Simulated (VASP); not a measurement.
# HfZr2Ti3Sn10 in VASP: notebook

Runs on HfZr2Ti3Sn10. Level: PBE. Tasks: single point, molecular dynamics.

Program: VASP 6.6.1. These are calculated values, not measurements. Logs are shortened: lines on timing, memory, paths and dates and some standing lists are left out, and cuts for length are marked.

### 1 The cell of the first run

The cell holds a disordered packing, 16 atoms: a = 7.769 Å, b = 7.292 Å, c = 7.271 Å, α = 87.41°, β = 85.39°, γ = 92.91°.

### 2 Single point, PBE

File INCAR:

```
PREC = Accurate
ENCUT = 400
EDIFF = 1E-6
ISMEAR = -1
SIGMA = 0.0991
LREAL = Auto
LASPH = True
NELM = 120
ALGO = Normal
ISIF = 2
LWAVE = False
LCHARG = False
GGA = PE
NBANDS = 119
ISYM = -1
GGA_COMPAT = False
```

File KPOINTS:

```
explicit points
1
Reciprocal
  0.25000000   0.25000000   0.25000000 1
```

File POSCAR:

```
HfZr2Ti3Sn10
1.0
    7.7603250000     -0.1942420000      0.3043740000
   -0.1942420000      7.2869820000      0.1685830000
    0.3043740000      0.1685830000      7.2631360000
Sn Ti Zr Hf
10 3 2 1
Direct
    0.4402442998      0.2850257120      0.8010576412
    0.2976204292      0.4390561054      0.4307459869
    0.6681873885      0.7435953780      0.3459893347
    0.3951938471      0.6441996636      1.0395169739
    0.7628907574      0.0548443831      0.5694962972
    0.7369208136      0.3353469833      0.1573441092
    0.3668580780      0.0095006808      0.2889849902
    0.0214504538      0.8010993024      0.0739243098
    0.1155794708      0.0765588545      0.7650676089
    0.9266781779      0.4318287195      0.5513231854
    0.0634043408      0.8800012249      0.4915068533
    0.1260094634      0.5708020490      0.8038181405
    0.4323734396      0.8678951326      0.6633164244
    0.0981185741      0.2540546277      0.1674323551
    0.7419396884      0.6473756295      0.8249010240
    0.6897581475      1.0097579254      0.9983638656
```

Potentials or basis: VASP PAW PBE potentials, release 64 (Sn_d, Ti_sv, Zr_sv, Hf_pv).

Command:

```
$ cat potpaw_PBE.64/Sn_d/POTCAR potpaw_PBE.64/Ti_sv/POTCAR potpaw_PBE.64/Zr_sv/POTCAR potpaw_PBE.64/Hf_pv/POTCAR > POTCAR
$ mpirun -np 1 vasp_std > vasp.out
```

OUTCAR:

```text
PREC = Accurate
   ENCUT = 400
   EDIFF = 1E-6
   ISMEAR = -1
   LREAL = Auto
   LASPH = True
   NELM = 120
   ISIF = 2
   GGA = PE
   ISYM = -1

 ion  position               nearest neighbor table
   1  0.440  0.285  0.801-   9 2.91   2 3.17   4 3.22  16 3.23  13 3.24  12 3.29   5 3.46  15 3.46
                            14 3.60   6 3.62
   2  0.298  0.439  0.431-  14 2.90  10 2.94  12 3.14   4 3.17   1 3.17   7 3.40   3 3.54   9 3.66

   3  0.668  0.744  0.346-   5 2.95  13 3.03  16 3.10   7 3.16   8 3.25   4 3.28   6 3.38  10 3.47
                             2 3.54  15 3.62
   4  0.395  0.644  0.040-  12 2.85  15 3.00  13 3.11   8 3.17   2 3.17   1 3.22   3 3.28   7 3.30
                            16 3.41  14 3.61   6 3.69
   5  0.763  0.055  0.569-  11 2.75  13 2.86   3 2.95  10 2.96  16 3.12   9 3.19  15 3.42   1 3.46
                             6 3.58
   6  0.737  0.335  0.157-  16 2.71  14 2.90  15 3.24   3 3.38  10 3.41   5 3.58   1 3.62   7 3.67
                             4 3.69
   7  0.367  0.010  0.289-  11 2.78  13 2.96  14 2.98  16 3.15   3 3.16   4 3.30   2 3.40   8 3.53
                             6 3.67
   8  0.021  0.801  0.074-  12 2.74   9 2.97  16 3.13  15 3.13  11 3.16   4 3.17   3 3.25  14 3.43
                             7 3.53
   9  0.116  0.077  0.765-  11 2.55   1 2.91   8 2.97  13 3.02   5 3.19  14 3.25  10 3.42  16 3.59
                             2 3.66
  10  0.927  0.432  0.551-  12 2.69  15 2.92   2 2.94   5 2.96  14 3.34   6 3.41   9 3.42   3 3.47

  11  0.063  0.880  0.492-   9 2.55   5 2.75   7 2.78   8 3.16
  12  0.126  0.571  0.804-  10 2.69   8 2.74   4 2.85  15 3.06   2 3.14   1 3.29
  13  0.432  0.868  0.663-   5 2.86   7 2.96   9 3.02   3 3.03   4 3.11  15 3.23   1 3.24
  14  0.098  0.254  0.167-   2 2.90   6 2.90   7 2.98   9 3.25  10 3.34   8 3.43   1 3.60   4 3.61
                            16 3.87
  15  0.742  0.647  0.825-  10 2.92   4 3.00  16 3.01  12 3.06   8 3.13  13 3.23   6 3.24   5 3.42
                             1 3.46   3 3.62
  16  0.690  0.010  0.998-   6 2.71  15 3.01   3 3.10   5 3.12   8 3.13   7 3.15   1 3.23   4 3.41
                             9 3.59  14 3.87

IMPORTANT INFORMATION: All symmetrisations will be switched off!
NOSYMM: (Re-)initialisation of all symmetry stuff for point group C_1.

----------------------------------------------------------------------------------------

                                     Primitive cell

  volume of cell :     409.5360

  direct lattice vectors                    reciprocal lattice vectors
     7.760325000 -0.194242000  0.304374000     0.129165499  0.003570183 -0.005495765
    -0.194242000  7.286982000  0.168583000     0.003570183  0.137403434 -0.003338854
     0.304374000  0.168583000  7.263136000    -0.005495765 -0.003338854  0.137989381

  length of vectors
     7.768720460  7.291519516  7.271465348     0.129331650  0.137490356  0.138139135

  position of ions in fractional coordinates (direct lattice)
     0.440244300  0.285025712  0.801057641
     0.297620429  0.439056105  0.430745987
     0.668187389  0.743595378  0.345989335
     0.395193847  0.644199664  0.039516974
     0.762890757  0.054844383  0.569496297
     0.736920814  0.335346983  0.157344109
[... 8 lines left out ...]
     0.741939688  0.647375629  0.824901024
     0.689758148  0.009757925  0.998363866

  ion indices of the primitive-cell ions
   primitive index   ion index
                 1           1
                 2           2
                 3           3
                 4           4
                 5           5
                 6           6
[... 8 lines left out ...]
                15          15
                16          16

----------------------------------------------------------------------------------------

 KPOINTS: explicit points

Read explicit list of k-points.

 Found      1 k-points:

 Following reciprocal coordinates:
            Coordinates               Weight
  0.250000  0.250000  0.250000      1.000000
   k-points           NKPTS =      1   k-points in BZ     NKDIM =      1   number of bands    NBANDS=    119
   number of dos      NEDOS =    301   number of ions     NIONS =     16
   total plane-waves  NPLWV = 124416
   dimension x,y,z NGX =    54 NGY =   48 NGZ =   48
   dimension x,y,z NGXF=   108 NGYF=   96 NGZF=   96
   ions per type =              10   3   2   1
   NGX,Y,Z   is equivalent  to a cutoff of  11.56, 10.94, 10.97 a.u.
   NGXF,Y,Z  is equivalent  to a cutoff of  23.11, 21.89, 21.95 a.u.
 SYSTEM =  unknown system
   PREC   = accura    normal or accurate (medium, high low for compatibility)
   ISTART =      0    job   : 0-new  1-cont  2-samecut
   ICHARG =      2    charge: 1-file 2-atom 10-const
   ISPIN  =      1    spin polarized calculation?
   LNONCOLLINEAR =      F non collinear calculations
   LSORBIT =      F    spin-orbit coupling
   LASPH  =      T    aspherical Exc in radial PAW
   ENCUT  =  400.0 eV  29.40 Ry    5.42 a.u.  12.67 11.89 11.86*2*pi/ulx,y,z
   NELM   =    120;   NELMIN=  2; NELMDL= -5     # of ELM steps
   EDIFF  = 0.1E-05   stopping-criterion for ELM
   LREAL  =      T    real-space projection
   EDIFFG = 0.1E-04   stopping-criterion for IOM
   NSW    =      0    number of steps for IOM
   IBRION =     -1    ionic relax: 0-MD 1-quasi-New 2-CG
   NFREE  =      0    steps in history (QN), initial steepest desc. (CG)
   ISIF   =      2    stress and relaxation
   ISYM   =     -1    0-nonsym 1-usesym 2-fastsym
   POTIM  = 0.5000    time-step for ionic-motion
   TEBEG  =    0.0;   TEEND  =   0.0 temperature during run
   PSTRESS=    0.0 pullay stress
   NELECT =     210.0000    total number of electrons
   NUPDOWN=      -1.0000    fix difference up-down
   EMIN   =  10.00;   EMAX   =-10.00  energy-range for DOS
   EFERMI =   0.00;   METHOD = LEGACY
   ISMEAR =    -1;   SIGMA  =   0.10  broadening in eV -4-tet -1-fermi 0-gaus
   EFERMI_NEDOS =   21; number of points for ismear=-14 and -15
   IALGO  =     38    algorithm
   IMIX   =      4    mixing-type and parameters
     AMIX     =   0.40;   BMIX     =  1.00
     AMIX_MAG =   1.60;   BMIX_MAG =  1.00
  volume/ion in A,a.u.               =      25.60       172.73
  Fermi-wavevector in a.u.,A,eV,Ry     =   1.310340  2.476183 23.361069  1.716990
  Thomas-Fermi vector in A             =   2.440877
   LORBIT       =      0    0 simple, 1 ext, 2 COOP (PROOUT), +10 PAW based schemes
   GGA     = PE    functional components
   LHFCALC =     F    Hartree Fock is set to
   AEXX    =    0.0000 exact exchange contribution
   IVDW    =     0    specifies the selected vdW correction
   LEPSILON=     F    determine dielectric tensor
   LRPA    =     F    only Hartree local field effects (RPA)
 non-spin polarized calculation
  energy-cutoff  :      400.00
  volume of cell :      409.54
 maximum number of plane-waves:      7455
 NGX is ok and might be reduce to    50
   NGX = 25   NGY = 23   NGZ = 23

 number of electron     209.9999994 magnetization

 Free energy of the ion-electron system (eV)
  ---------------------------------------------------
  ext. energy  EPLUGINS =         0.00000000
  ---------------------------------------------------
  free energy    TOTEN  =       -86.36304905 eV

  energy without entropy =      -85.81328375  energy(sigma->0) =      -86.08816640

 E-fermi :   7.5126     XC(G=0): -10.3960

 val. band max:        7.4435486429   @ k =   0.2500   0.2500   0.2500
 cond. band min:       7.5458585673   @ k =   0.2500   0.2500   0.2500
 fundamental gap:      0.1023099245
 Fermi energy:         7.5125582304

 k-point     1 :       0.2500    0.2500    0.2500
  band No.  band energies     occupation
      1     -49.7377      2.00000
      2     -49.6238      2.00000
      3     -49.5111      2.00000
      4     -41.8357      2.00000
      5     -41.5672      2.00000
      6     -26.1036      2.00000
[... 109 lines left out ...]
    116       8.6817      0.00002
    117       8.8665      0.00000
 [bands above 117 left out]

------------------------ aborting loop because EDIFF is reached ----------------------------------------

  FORCE on cell =-STRESS in cart. coord.  units (eV):
  Direction    XX          YY          ZZ          XY          YZ          ZX
  --------------------------------------------------------------------------------------
  -------------------------------------------------------------------------------------
  Total       -0.3569933     -4.2669256     -3.5554403     -0.0119094      6.8019125      3.1614566
  in kB       -1.3966210    -16.6929683    -13.9095120     -0.0465917     26.6102863     12.3681781
  external PRESSURE =     -10.6663671 kB  Pullay stress =       0.0000000 kB

 VOLUME and BASIS-vectors are now :
 -----------------------------------------------------------------------------
  energy-cutoff  :      400.00
  volume of cell :      409.54
      direct lattice vectors                 reciprocal lattice vectors
     7.760325000 -0.194242000  0.304374000     0.129165499  0.003570183 -0.005495765
    -0.194242000  7.286982000  0.168583000     0.003570183  0.137403434 -0.003338854
     0.304374000  0.168583000  7.263136000    -0.005495765 -0.003338854  0.137989381

 POSITION                                       TOTAL-FORCE (eV/Angst)
 -----------------------------------------------------------------------------------
      3.60490      2.12651      6.00024         0.358433     -0.099359      0.513148
      2.35546      3.21420      3.29317         0.331852      0.771990      0.621896
      5.14622      5.34710      2.84170         0.128665     -0.686472      0.161226
      2.95373      4.62417      0.51590        -0.294902     -0.046405     -0.395880
      6.08297      0.34747      4.37778        -0.319223      0.149372     -0.020610
      5.70150      2.32705      1.42365         0.168403      1.354995      0.431799
[... 8 lines left out ...]
      5.88302      4.71236      6.32633         0.367068      0.169083     -0.204889
      5.65473      0.10543      7.46284        -0.794174     -0.796485     -0.550794
 -----------------------------------------------------------------------------------
    total drift:                               -0.000128     -0.004038      0.001999

  FREE ENERGIE OF THE ION-ELECTRON SYSTEM (eV)
  ---------------------------------------------------
  free  energy   TOTEN  =       -86.3630490519 eV

  energy  without entropy=      -85.8132837480  energy(sigma->0) =      -86.08816640
```

It took 72 s on 1 thread of Intel Xeon Platinum 8488C (Sapphire Rapids), shared host; peak memory 0.36 GiB.

Results:

* Free energy: -86.3630 eV
* Pressure: -1.1 GPa
* Largest force: 2.335 eV/Å

Forces on the atoms (eV/Å):
```
Sn   0.358 -0.099  0.513
Sn   0.332  0.772  0.622
Sn   0.129 -0.686  0.161
Sn  -0.295 -0.046 -0.396
Sn  -0.319  0.149 -0.021
Sn   0.168  1.355  0.432
Sn   0.848  0.160 -0.256
Sn  -0.444  0.644  0.924
Sn   0.035  1.144  1.722
Sn  -0.381  0.055 -1.231
Ti   0.208 -1.915 -1.319
Ti   0.936 -0.186  0.285
Ti  -0.502 -0.242  0.310
Zr  -0.647 -0.475 -0.991
Zr   0.367  0.169 -0.205
Hf  -0.794 -0.796 -0.551
```

Caveat: the atoms stand as in a frame of molecular dynamics; spin-orbit coupling is left out, which moves the levels of the heavy elements.

(Continued in part 2 of 2.)
